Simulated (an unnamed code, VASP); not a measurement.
**Cross-check of WSeS between VASP and the unnamed code**

One calculation is typed for both programs; each brings its own data sets. How far apart do they land? The cell is taken from a series of runs on this material, whose earlier steps may have relaxed, scaled, displaced or heated it; both programs get it as it stands.

Calculated with the unnamed code; plane waves, with VASP 6.6.1 beside it; PBEsol.

### 1. Set-up

The cell holds 3 atoms: 1 W, 1 S and 1 Se. Cell: a = 3.367 Å, b = 3.367 Å, c = 30.400 Å, α = 90.0°, β = 90.0°, γ = 120.0°. Vacuum lies along c.

### 2. VASP: zone-centre phonons, PBEsol

Second derivatives magnify differences that forces hide, and they need a tight electronic threshold.

Lines of VASP's logs that name or quote its potential files are left out.

The input, INCAR:

```
SYSTEM = WSeS
PREC = Accurate
ENCUT = 600
EDIFF = 1E-08
NELM = 120
ISMEAR = 0
SIGMA = 0.01
LREAL = .FALSE.
ALGO = Normal
GGA = PS
NBANDS = 15
LASPH = .TRUE.
LORBIT = 11
LWAVE = .FALSE.
LCHARG = .FALSE.
ISIF = 2
IBRION = 8
GGA_COMPAT = .FALSE.
EFERMI = MIDGAP
NELMDL = -8
KPAR = 2
```

The input, POSCAR:

```
WSeS
1.0
    3.3673460294      0.0000000000      0.0000000000
   -1.6836730147      2.9162072048      0.0000000000
    0.0000000000      0.0000000000     30.4000000000
W S Se
1 1 1
Direct
    0.3333333333      0.6666666667      0.3297353575
    0.6666666666      0.3333333334      0.3783364413
    0.6666666666      0.3333333334      0.2754808326
```

The input, KPOINTS:

```
Automatic mesh
0
Gamma
12 12 1
0 0 0
```

PAW data sets: W, S and Se (PBE family, release 64).

Command:

```console
$ mpirun -np 2 vasp_std
```

Numbers of over 12 decimals in the logs are rounded to 6 here.

Log:

```text
[banner, memory and clock lines left out]
running    2 mpi-ranks, on    1 nodes
 distrk:  each k-point on    1 cores,    2 groups
 distr:  one band on    1 cores,    1 groups

 POSCAR found type information on POSCAR W S Se
 POSCAR found :  3 types and       3 ions
|                                                                             |
|               ----> ADVICE to this user running VASP <----                  |
|                                                                             |
|     You enforced a specific xc type in the INCAR file but a different       |
|     [... a line on the potential file left out ...]
|     I HOPE YOU KNOW WHAT YOU ARE DOING!                                     |
|                                                                             |

 LDA part: xc-table for (Slater+PW92), standard interpolation
 POSCAR, INCAR and KPOINTS ok, starting setup
 FFT: planning ... GRIDC
 FFT: planning ... GRID_SOFT
 FFT: planning ... GRID
 WAVECAR not read
 entering main loop
       N       E                     dE             d eps       ncg     rms          rms(c)
DAV:   1     0.138842563015E+03    0.13884E+03   -0.57622E+03   570   0.921E+02
DAV:   2    -0.574516453732E+01   -0.14459E+03   -0.13424E+03   928   0.158E+02
DAV:   3    -0.249852577533E+02   -0.19240E+02   -0.19101E+02   822   0.726E+01
DAV:   4    -0.254117040424E+02   -0.42645E+00   -0.42384E+00   761   0.136E+01
DAV:   5    -0.254211308136E+02   -0.94268E-02   -0.94222E-02   738   0.192E+00
DAV:   6    -0.254214983563E+02   -0.36754E-03   -0.36750E-03   805   0.395E-01
DAV:   7    -0.254215149032E+02   -0.16547E-04   -0.16547E-04   795   0.786E-02
DAV:   8    -0.254215158363E+02   -0.93310E-06   -0.93305E-06   830   0.181E-02    0.230E+01
DAV:   9    -0.242741387277E+02    0.11474E+01   -0.34176E+00   862   0.133E+01    0.925E+00
DAV:  10    -0.241393733162E+02    0.13477E+00   -0.10249E+00   759   0.832E+00    0.546E+00
DAV:  11    -0.240581019566E+02    0.81271E-01   -0.14964E-01   738   0.330E+00    0.701E-01
DAV:  12    -0.240570562607E+02    0.10457E-02   -0.25314E-02   808   0.106E+00    0.245E-01
DAV:  13    -0.240560806392E+02    0.97562E-03   -0.33040E-03   794   0.432E-01    0.199E-01
DAV:  14    -0.240560225222E+02    0.58117E-04   -0.41184E-04   780   0.162E-01    0.856E-02
[...]
DAV:  25    -0.240562882154E+02   -0.23860E-05   -0.50711E-08   757   0.604E-04    0.219E-04
DAV:  26    -0.240562891136E+02   -0.89823E-06   -0.81063E-09   683   0.339E-04    0.137E-04
DAV:  27    -0.240562900087E+02   -0.89506E-06   -0.14532E-08   651   0.365E-04    0.194E-04
DAV:  28    -0.240562902583E+02   -0.24960E-06   -0.64942E-10   642   0.164E-04    0.579E-05
DAV:  29    -0.240562903543E+02   -0.95996E-07   -0.11269E-10   614   0.828E-05    0.470E-05
DAV:  30    -0.240562903874E+02   -0.33132E-07    0.63117E-10   614   0.632E-05    0.448E-05
DAV:  31    -0.240562904057E+02   -0.18235E-07    0.69319E-10   565   0.359E-05    0.656E-06
DAV:  32    -0.240562904100E+02   -0.43713E-08    0.75548E-10   586   0.174E-05
   1 F= -.24056290E+02 E0= -.24056290E+02  d E =0.000000E+00
 Linear response reoptimize wavefunctions to high precision
DAV:   1    -0.240562904118E+02   -0.17224E-08    0.77397E-10   544   0.985E-06
DAV:   2    -0.240562904118E+02   -0.10004E-10    0.78804E-10   642   0.392E-06
 Linear response DOF=           6
 Linear response progress:
  Degree of freedom:   1/  6
       N       E                     dE             d eps       ncg     rms          rms(c)
RMM:   1    -0.115199082233E+00   -0.11520E+00   -0.10417E-01  4027   0.175E+00
RMM:   2    -0.110673762953E+00    0.45253E-02   -0.32193E-03  3428   0.350E-01    0.172E-01
RMM:   3    -0.110184787454E+00    0.48898E-03   -0.28601E-04  3509   0.915E-02    0.103E-01
RMM:   4    -0.110048448987E+00    0.13634E-03   -0.34272E-04  3423   0.110E-01    0.129E-02
RMM:   5    -0.110082067449E+00   -0.33618E-04   -0.59312E-06  3866   0.150E-02    0.380E-03
RMM:   6    -0.110091570078E+00   -0.95026E-05   -0.30780E-07  3928   0.334E-03    0.606E-04
RMM:   7    -0.110088426762E+00    0.31433E-05   -0.56192E-08  3999   0.896E-04    0.178E-04
RMM:   8    -0.110087565819E+00    0.86094E-06   -0.18003E-08  4066   0.233E-04    0.588E-05
RMM:   9    -0.110087431935E+00    0.13388E-06   -0.35685E-08  4070   0.641E-05    0.298E-05
RMM:  10    -0.110087382977E+00    0.48957E-07    0.34744E-09  3920   0.458E-05    0.528E-06
RMM:  11    -0.110087401452E+00   -0.18475E-07   -0.46120E-09  4252   0.118E-05    0.331E-06
RMM:  12    -0.110087418512E+00   -0.17060E-07   -0.97127E-10  3896   0.765E-06    0.800E-07
RMM:  13    -0.110087421133E+00   -0.26205E-08    0.14346E-09  3688   0.269E-06    0.441E-07
 first order change of Fermi-energy  -0.29312E-03
 force on displaced ion       1 direction 1 : -18.065  -0.001   0.000
 Linear response progress:
  Degree of freedom:   2/  6
       N       E                     dE             d eps       ncg     rms          rms(c)
RMM:   1    -0.158083728691E+00   -0.15808E+00   -0.12606E-01  1153   0.190E+00
RMM:   2    -0.147430008147E+00    0.10654E-01   -0.54271E-03   897   0.476E-01    0.170E-01
RMM:   3    -0.146659657620E+00    0.77035E-03   -0.55202E-04   951   0.131E-01    0.999E-02
RMM:   4    -0.146482274640E+00    0.17738E-03   -0.42382E-04   908   0.112E-01    0.343E-02
[...]
RMM:  16    -0.146608371108E+00   -0.94337E-08   -0.12024E-08  1097   0.212E-05    0.302E-06
 first order change of Fermi-energy   0.11179E+01
 force on displaced ion       1 direction 3 :  -0.000  -0.000 -27.703
 Linear response progress:
  Degree of freedom:   3/  6
       N       E                     dE             d eps       ncg     rms          rms(c)
RMM:   1    -0.970773416611E-01   -0.97077E-01    0.19939E-02  5404   0.210E+00
RMM:   2    -0.956513179349E-01    0.14260E-02   -0.24900E-03  3528   0.385E-01    0.134E-01
RMM:   3    -0.958258238722E-01   -0.17451E-03   -0.11864E-04  3617   0.721E-02    0.767E-02
RMM:   4    -0.960768060490E-01   -0.25098E-03   -0.74852E-05  3727   0.444E-02    0.149E-02
RMM:   5    -0.960286530586E-01    0.48153E-04   -0.28129E-06  3956   0.102E-02    0.544E-03
RMM:   6    -0.960055311475E-01    0.23122E-04   -0.43568E-07  3911   0.350E-03    0.242E-03
RMM:   7    -0.960150355132E-01   -0.95044E-05   -0.26586E-07  3823   0.142E-03    0.533E-04
RMM:   8    -0.960135943489E-01    0.14412E-05    0.35547E-07  4027   0.344E-04    0.121E-04
RMM:   9    -0.960128824501E-01    0.71190E-06   -0.49481E-08  3968   0.103E-04    0.655E-05
RMM:  10    -0.960129395888E-01   -0.57139E-07    0.12946E-08  4111   0.345E-05    0.962E-06
RMM:  11    -0.960129899685E-01   -0.50380E-07    0.27381E-08  4123   0.140E-05    0.649E-06
RMM:  12    -0.960129865364E-01    0.34322E-08    0.40277E-08  3783   0.858E-06    0.103E-06
 first order change of Fermi-energy   0.14637E-03
 force on displaced ion       2 direction 1 :  -9.233  -0.000   0.000
 Linear response progress:
  Degree of freedom:   4/  6
       N       E                     dE             d eps       ncg     rms          rms(c)
RMM:   1    -0.152549471092E+00   -0.15255E+00    0.21913E-02  1331   0.213E+00
RMM:   2    -0.149314099339E+00    0.32354E-02   -0.31622E-03   912   0.405E-01    0.302E-01
RMM:   3    -0.149171232404E+00    0.14287E-03   -0.35813E-04   957   0.118E-01    0.217E-01
RMM:   4    -0.149274952718E+00   -0.10372E-03   -0.22569E-04   945   0.684E-02    0.422E-02
RMM:   5    -0.149252836977E+00    0.22116E-04   -0.87187E-05   942   0.467E-02    0.149E-02
RMM:   6    -0.149260295118E+00   -0.74581E-05   -0.31474E-06   944   0.108E-02    0.399E-03
RMM:   7    -0.149261164582E+00   -0.86946E-06   -0.44763E-07  1003   0.364E-03    0.151E-03
RMM:   8    -0.149263108871E+00   -0.19443E-05   -0.17675E-08  1006   0.707E-04    0.116E-03
RMM:   9    -0.149268640186E+00   -0.55313E-05   -0.30712E-08   949   0.788E-04    0.231E-04
RMM:  10    -0.149271609824E+00   -0.29696E-05   -0.13802E-08  1000   0.457E-04    0.460E-04
RMM:  11    -0.149275693417E+00   -0.40836E-05   -0.55034E-08  1067   0.663E-04    0.247E-04
RMM:  12    -0.149276347532E+00   -0.65412E-06    0.11562E-07  1063   0.174E-04    0.176E-04
RMM:  13    -0.149276805919E+00   -0.45839E-06    0.19846E-07  1094   0.223E-04    0.117E-04
RMM:  14    -0.149276821370E+00   -0.15451E-07    0.66649E-08  1077   0.892E-05    0.555E-05
RMM:  15    -0.149276911156E+00   -0.89786E-07   -0.64805E-09  1120   0.949E-05    0.207E-05
RMM:  16    -0.149276915822E+00   -0.46656E-08   -0.84987E-08  1060   0.209E-05    0.940E-06
 first order change of Fermi-energy  -0.18160E+00
 force on displaced ion       2 direction 3 :   0.000  -0.000 -16.397
 Linear response progress:
  Degree of freedom:   5/  6
       N       E                     dE             d eps       ncg     rms          rms(c)
RMM:   1    -0.722545097896E-01   -0.72255E-01    0.45964E-02  5316   0.151E+00
RMM:   2    -0.714284391842E-01    0.82607E-03   -0.19568E-03  3563   0.304E-01    0.970E-02
RMM:   3    -0.715033282981E-01   -0.74889E-04   -0.84017E-05  3637   0.512E-02    0.578E-02
RMM:   4    -0.716366956305E-01   -0.13337E-03   -0.32840E-05  3748   0.330E-02    0.756E-03
RMM:   5    -0.716028022715E-01    0.33893E-04   -0.13150E-06  3819   0.677E-03    0.222E-03
RMM:   6    -0.715920127197E-01    0.10790E-04   -0.12792E-07  3994   0.196E-03    0.610E-04
RMM:   7    -0.715950228099E-01   -0.30101E-05    0.82208E-11  3829   0.744E-04    0.144E-04
RMM:   8    -0.715945776581E-01    0.44515E-06    0.93979E-08  4065   0.172E-04    0.358E-05
RMM:   9    -0.715943397467E-01    0.23791E-06    0.33799E-08  4069   0.469E-05    0.143E-05
RMM:  10    -0.715942338052E-01    0.10594E-06   -0.48148E-09  4017   0.216E-05    0.365E-06
RMM:  11    -0.715942415259E-01   -0.77207E-08   -0.11074E-08  4119   0.696E-06    0.269E-06
 first order change of Fermi-energy   0.13264E-03
 force on displaced ion       3 direction 1 :  -8.404  -0.000  -0.000
 Linear response progress:
  Degree of freedom:   6/  6
       N       E                     dE             d eps       ncg     rms          rms(c)
RMM:   1    -0.127525539570E+00   -0.12753E+00    0.68183E-02  1301   0.155E+00
RMM:   2    -0.126208075756E+00    0.13175E-02   -0.28389E-03   908   0.347E-01    0.245E-01
RMM:   3    -0.126033415137E+00    0.17466E-03   -0.30515E-04   942   0.103E-01    0.193E-01
RMM:   4    -0.126051163104E+00   -0.17748E-04   -0.25725E-04   964   0.714E-02    0.405E-02
RMM:   5    -0.126036959068E+00    0.14204E-04   -0.69309E-05   937   0.424E-02    0.113E-02
RMM:   6    -0.126048319527E+00   -0.11360E-04   -0.49849E-06   959   0.134E-02    0.297E-03
RMM:   7    -0.126050907543E+00   -0.25880E-05   -0.30528E-07   974   0.288E-03    0.101E-03
RMM:   8    -0.126053580233E+00   -0.26727E-05   -0.28502E-08   996   0.789E-04    0.617E-04
RMM:   9    -0.126059587779E+00   -0.60075E-05   -0.88401E-08   942   0.110E-03    0.302E-04
RMM:  10    -0.126065010667E+00   -0.54229E-05   -0.86510E-08  1041   0.843E-04    0.182E-04
RMM:  11    -0.126067848827E+00   -0.28382E-05   -0.10099E-08  1092   0.610E-04    0.945E-05
RMM:  12    -0.126068560723E+00   -0.71190E-06   -0.95049E-08  1080   0.281E-04    0.502E-05
RMM:  13    -0.126068819811E+00   -0.25909E-06   -0.14928E-07  1092   0.302E-04    0.336E-05
RMM:  14    -0.126068809967E+00    0.98439E-08   -0.11881E-07  1105   0.970E-05    0.150E-05
RMM:  15    -0.126068883946E+00   -0.73979E-07    0.14256E-08  1119   0.751E-05    0.106E-05
RMM:  16    -0.126068909842E+00   -0.25897E-07   -0.23025E-08  1119   0.539E-05    0.510E-06
RMM:  17    -0.126068938869E+00   -0.29026E-07    0.17715E-09  1058   0.235E-05    0.286E-06
RMM:  18    -0.126068941084E+00   -0.22158E-08   -0.16361E-08   998   0.107E-05    0.283E-06
 first order change of Fermi-energy  -0.93687E+00
 force on displaced ion       3 direction 3 :  -0.000  -0.000 -16.117
 Linear response finished
```

Parts of OUTCAR (step 2):

```text
ion  position               nearest neighbor table
   1  0.333  0.667  0.330-   2 2.44   2 2.44   2 2.44   3 2.55   3 2.55   3 2.55
   2  0.667  0.333  0.378-   1 2.44   1 2.44   1 2.44
   3  0.667  0.333  0.275-   1 2.55   1 2.55   1 2.55

  LATTYP: Found a hexagonal cell.
 ALAT       =     3.3673460294
 C/A-ratio  =     9.0278812259

 Subroutine GETGRP returns: Found  6 space group operations
 (whereof  6 operations were pure point group operations)

The static configuration has the point symmetry C_3v.

 Found     19 irreducible k-points:

   k-points           NKPTS =     19   k-points in BZ     NKDIM =     19   number of bands    NBANDS=     15

   dimension x,y,z NGX =    28 NGY =   28 NGZ =  250
   dimension x,y,z NGXF=    56 NGYF=   56 NGZF=  500

   ENCUT  =  600.0 eV  44.10 Ry    6.64 a.u.   6.73  6.73 60.72*2*pi/ulx,y,z

   NELECT =      18.0000    total number of electrons

 k-points in reciprocal lattice and weights: Automatic mesh
   0.00000000  0.00000000  0.00000000       0.007
   0.08333333  0.00000000  0.00000000       0.042
   0.16666667  0.00000000  0.00000000       0.042
   0.25000000  0.00000000  0.00000000       0.042
   0.33333333  0.00000000  0.00000000       0.042
   0.41666667  0.00000000  0.00000000       0.042
   0.50000000  0.00000000  0.00000000       0.021
   0.08333333  0.08333333  0.00000000       0.042
   0.16666667  0.08333333  0.00000000       0.083
[...]
0.33333333  0.25000000  0.00000000       0.083
   0.33333333  0.33333333  0.00000000       0.014

 average (electrostatic) potential at core
       1 -49.0490       2 -94.9072       3 -61.5280

  Total       -4.3957346     -4.3957346     -0.1218044      0.0000000     -0.0000000      0.0000000
  in kB      -23.5918686    -23.5918686     -0.6537229      0.0000000     -0.0000000      0.0000000
  external PRESSURE =     -15.9458200 kB  Pullay stress =       0.0000000 kB

  energy-cutoff  :      600.00
  volume of cell :      298.52
      direct lattice vectors                 reciprocal lattice vectors
     3.367346029  0.000000000  0.000000000     0.296969777  0.171455581  0.000000000
    -1.683673015  2.916207205  0.000000000     0.000000000  0.342911162  0.000000000
     0.000000000  0.000000000 30.400000000     0.000000000  0.000000000  0.032894737

 POSITION                                       TOTAL-FORCE (eV/Angst)
 -----------------------------------------------------------------------------------
     -0.00000      1.94414     10.02395        -0.000000      0.000000      0.010176
      1.68367      0.97207     11.50143         0.000000      0.000000     -0.042309
      1.68367      0.97207      8.37462         0.000000     -0.000000      0.032133
 -----------------------------------------------------------------------------------
    total drift:                                0.000000     -0.000000     -0.000046

 Eigenvectors and eigenvalues of the dynamical matrix
 ----------------------------------------------------

   1 f  =   11.981664 THz    75.283016 2PiTHz  399.665297 cm-1    49.552159 meV
             X         Y         Z           dx          dy          dz
     -0.000000  1.944138 10.023955     0.000000    0.000000    0.384882
      1.683673  0.972069 11.501428    -0.000000   -0.000000   -0.922965
      1.683673  0.972069  8.374617    -0.000000    0.000000    0.000881

   2 f  =    9.298232 THz    58.422512 2PiTHz  310.155619 cm-1    38.454379 meV
             X         Y         Z           dx          dy          dz
     -0.000000  1.944138 10.023955     0.000031   -0.462531   -0.000000
      1.683673  0.972069 11.501428    -0.000059    0.874049   -0.000000
      1.683673  0.972069  8.374617    -0.000010    0.148675    0.000000

   3 f  =    9.298232 THz    58.422512 2PiTHz  310.155619 cm-1    38.454379 meV
             X         Y         Z           dx          dy          dz
     -0.000000  1.944138 10.023955     0.462531    0.000031   -0.000000
      1.683673  0.972069 11.501428    -0.874049   -0.000059    0.000000
      1.683673  0.972069  8.374617    -0.148675   -0.000010    0.000000

   4 f  =    8.254051 THz    51.861734 2PiTHz  275.325518 cm-1    34.135998 meV
             X         Y         Z           dx          dy          dz
     -0.000000  1.944138 10.023955     0.000000   -0.000000    0.477911
      1.683673  0.972069 11.501428    -0.000000   -0.000000    0.198474
      1.683673  0.972069  8.374617    -0.000000    0.000000   -0.855692

   5 f  =    5.825629 THz    36.603506 2PiTHz  194.322063 cm-1    24.092854 meV
             X         Y         Z           dx          dy          dz
     -0.000000  1.944138 10.023955     0.000007    0.403259    0.000000
      1.683673  0.972069 11.501428     0.000006    0.356737   -0.000000
      1.683673  0.972069  8.374617    -0.000015   -0.842687   -0.000000

   6 f  =    5.825629 THz    36.603506 2PiTHz  194.322063 cm-1    24.092854 meV
             X         Y         Z           dx          dy          dz
     -0.000000  1.944138 10.023955     0.403259   -0.000007   -0.000000
      1.683673  0.972069 11.501428     0.356737   -0.000006    0.000000
      1.683673  0.972069  8.374617    -0.842687    0.000015    0.000000

   7 f/i=    0.000153 THz     0.000962 2PiTHz    0.005105 cm-1     0.000633 meV
             X         Y         Z           dx          dy          dz
     -0.000000  1.944138 10.023955    -0.000000    0.000000    0.789600
      1.683673  0.972069 11.501428    -0.000000    0.000000    0.329762
      1.683673  0.972069  8.374617    -0.000000    0.000000    0.517484

   8 f/i=    0.000507 THz     0.003187 2PiTHz    0.016919 cm-1     0.002098 meV
             X         Y         Z           dx          dy          dz
     -0.000000  1.944138 10.023955     0.014294   -0.789458    0.000000
      1.683673  0.972069 11.501428     0.005971   -0.329760    0.000000
      1.683673  0.972069  8.374617     0.009368   -0.517385    0.000000

   9 f/i=    0.000507 THz     0.003187 2PiTHz    0.016919 cm-1     0.002098 meV
             X         Y         Z           dx          dy          dz
     -0.000000  1.944138 10.023955    -0.789458   -0.014294   -0.000000
      1.683673  0.972069 11.501428    -0.329760   -0.005971   -0.000000
      1.683673  0.972069  8.374617    -0.517385   -0.009368   -0.000000

 ELASTIC MODULI CONTR FROM IONIC RELAXATION (kBar)
 Direction    XX          YY          ZZ          XY          YZ          ZX
 --------------------------------------------------------------------------------
 XX         -70.6448    -52.6404   -173.9712      0.0000      1.7561      0.0000
 YY         -52.6404    -70.6448   -173.9712     -0.0000     -1.7561     -0.0000
 ZZ        -173.9712   -173.9712   -491.8972      0.0000     -0.0000     -0.0000
 XY           0.0000     -0.0000      0.0000     -9.0022      0.0000      1.3707
 YZ           1.7561     -1.7561     -0.0000      0.0000   -235.2238     -0.0000
 ZX           0.0000     -0.0000     -0.0000      1.3707     -0.0000   -201.0040
 --------------------------------------------------------------------------------
```

(Continued in part 2 of 2.)

[Lines on the potential files, build, host, timing and source positions are cut from VASP's logs without a mark.]

[Logs are printed without paths, hosts, clocks, repeated set-up lines and the standing remarks that a program may print on its own settings, such as how far it seeks lower states.]

[Hosts, paths, dates, database ids (printed as entryN), source tags and the programs' standing remarks are cut or masked in the printed files.]

[VASP runs that did not converge can be left out without a line of their own.]
